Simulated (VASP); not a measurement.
Set up this calculation in VASP 6.6.1, as the native input.

```yaml
Task: relaxation of cell and atoms
Functional: PBE
Potentials_or_basis: VASP PAW PBE potentials, release 64 (Na_pv, La, Mn_pv, Mo_sv, O)
Cutoff: 520 eV
k_mesh: 3 × 3 × 3
Occupations: gaussian, width 0.15 eV
Spin: collinear spin, ferromagnetic start
Starting_moments: "[0.0, 0.0, 4.0, 1.0, 0.0, 0.0, 0.0, 0.0, 0.0, 0.0] μB"
Further_INCAR_settings: PREC = Normal; LREAL = Auto; ALGO = Fast; EDIFF = 0.0001; IBRION = 2; EDIFFG = -0.08; NSW = 24; ISIF = 3
```

The structure of NaLaMnMoO6 lies in POSCAR:

```
NaLaMnMoO6
1.0
    0.0000000000      3.9591618500      3.9591618500
    3.9591618500      0.0000000000      3.9591618500
    3.9591618500      3.9591618500      0.0000000000
Na La Mn Mo O
1 1 1 1 6
Direct
    0.0000000000      0.0000000000      0.0000000000
    0.7500000000      0.7500000000      0.7500000000
    0.2500000000      0.2500000000      0.2500000000
    0.5000000000      0.5000000000      0.5000000000
    0.7313347500      0.2686652500      0.2686652500
    0.2686652500      0.7313347500      0.7313347500
    0.7313347500      0.2686652500      0.7313347500
    0.2686652500      0.7313347500      0.2686652500
    0.7313347500      0.7313347500      0.2686652500
    0.2686652500      0.2686652500      0.7313347500
```

The cell was built by a generator and needn't be a form met in nature.

The input as run:

INCAR

```
PREC = Normal
ENCUT = 520
EDIFF = 1E-4
ISMEAR = 0
SIGMA = 0.15
LREAL = Auto
LASPH = True
NELM = 60
ALGO = Fast
ISIF = 3
LWAVE = False
LCHARG = False
ISPIN = 2
MAGMOM = 0 0 4 1 0 0 0 0 0 0
LORBIT = 11
LMAXMIX = 6
GGA = PE
IBRION = 2
NSW = 24
EDIFFG = -0.08
```

KPOINTS

```
Automatic mesh
0
Gamma
  3 3 3
```

Potentials or basis: VASP PAW PBE potentials, release 64 (Na_pv, La, Mn_pv, Mo_sv, O).

Launch:

```sh
$ cat potpaw_PBE.64/Na_pv/POTCAR potpaw_PBE.64/La/POTCAR potpaw_PBE.64/Mn_pv/POTCAR potpaw_PBE.64/Mo_sv/POTCAR potpaw_PBE.64/O/POTCAR > POTCAR
$ mpirun -np 1 vasp_std > vasp.out
```

It gave:

```json
{"Relaxed volume": "12.93 Å³/atom", "Relaxed cell": "a = 5.677 Å, b = 5.677 Å, c = 5.677 Å, α = 60.00°, β = 60.00°, γ = 60.00°", "Space group after relaxing (to 0.05 Å)": "F-43m (No. 216)", "Energy gained by relaxing": "55.4 meV/atom", "Ionic steps": "4", "Pressure after relaxing": "-0.6 GPa", "Largest force after relaxing": "0.026 eV/Å", "Band gap on the k mesh": "1.27 eV, indirect (least direct gap 1.28 eV)", "Net moment": "5.00 μB per cell", "Site moments": "Na -0.00; La -0.00; Mn +4.55; Mo +0.01; O +0.03 μB", "Valence electrons inside the program's atomic spheres": "Na 6.16; La 8.25; Mn 11.02; Mo 12.49; O 5.01"}
```

Caveat: the k mesh is coarse (spacing up to 0.46 Å⁻¹), so the values aren't converged; spin-orbit coupling is left out, which moves the levels of the heavy elements; an odd mesh through Γ misses points on the zone boundary, where band edges often lie; a cell with one magnetic atom can't hold antiferromagnetic order, which such compounds often take; the relaxation stopped at a loose force limit of 0.08 eV/Å, so its end isn't a converged minimum.

It took 2.5 min on 1 thread of AMD EPYC 9R45 96-Core Processor (Zen 5) (shared host), peak memory 0.23 GiB.
